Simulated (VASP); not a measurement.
A 63-atom supercell of BN (zinc blende) holds O on the N site with a neighbouring B vacancy in charge state -1. It is relaxed twice with PBE, with the total moment held at 1 and at 3 μB. The energies are then computed at these fixed geometries, without further relaxation, with HSE06 screened hybrid, VASP's PBE PAW potentials (set 64) (plane waves; VASP). Numerical set-up: PREC = Normal, LREAL = Auto, ISYM = 0, NELECT = 255.0, EDIFF = 1E-5, 400 eV cut-off, 1×1×1 Γ-centred mesh, Gaussian smearing of 0.050 eV, potentials B N O.

The cell is charged, with a uniform compensating background. The supercell is sampled at Γ alone, which is coarse: total energies, pressure and levels can be off, energies of defects by several tenths of an eV.

Q: Which spin state lies lower, and by how much?

A: The state with 1 μB lies lower, by 3.21 eV.

The cell is a supercell with a defect, built from BN (zinc blende). The cell's shape and the atomic positions come from PBE relaxations; under HSE06, forces of up to 1.04 eV/Å (1 μB) and 0.32 eV/Å (3 μB) remain, so relaxing with HSE06 would shift the difference.
